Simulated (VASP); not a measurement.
```yaml
crystal:
  lattice:
    - [-2.61604, 2.61604, 2.61604]
    - [2.61604, -2.61604, 2.61604]
    - [2.61604, 2.61604, -2.61604]
  atoms:
    - { symbol: K, position: [0.00000, 0.00000, 0.00000] }
```

All values below come from r2SCAN meta-GGA, VASP's PBE PAW potentials (set 64) (plane waves; VASP). Numerical set-up: 520 eV cut-off, 10×10×10 Γ-centred mesh, first-order Methfessel-Paxton smearing of 0.10 eV, potentials K_sv.

**Question.** The job: K (bcc), 1 atom, r2SCAN, static run, 520 eV, 10×10×10 Γ-centred mesh. Roughly how much core time does it take on a busy server core?

**Answer.** About 8 core-minutes (one run on a shared machine, a rough figure). It had 47 irreducible k-points, 8 bands, up to 1961 plane waves and 30 electronic steps.

The compound is K in the bcc structure. This cell is one point of a volume scan, at 0.94 of the reference volume.
